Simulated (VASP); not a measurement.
Given:

```
TiSe2
1.0
    1.77745    -3.07864     0.00000
    1.77745     3.07864     0.00000
    0.00000     0.00000     6.31682
Ti Se
1 2
Direct
  0.00000   0.00000   0.00000
  0.33333   0.66667   0.24120
  0.66667   0.33333   0.75880
```

All values below come from r2SCAN meta-GGA, VASP's PBE PAW potentials (set 64) (plane waves; VASP). Settings: 520 eV cut-off, 11×11×6 Γ-centred mesh, tetrahedra with Blöchl corrections, potentials Ti_sv Se.

The cores are frozen, which limits the accuracy of field gradients.

Question: Give the principal components of the electric field gradient (V/Å²) and the asymmetry η at each nucleus.

Answer: 
```tsv
atom	Vxx	Vyy	Vzz	η
Ti1	10.5	10.5	-21.1	0.00
Se2	17.9	17.9	-35.9	0.00
Se3	17.9	17.9	-35.9	0.00
```

The compound is TiSe2 in the 1T layered structure. It was relaxed first, which changed the volume by +6 %.
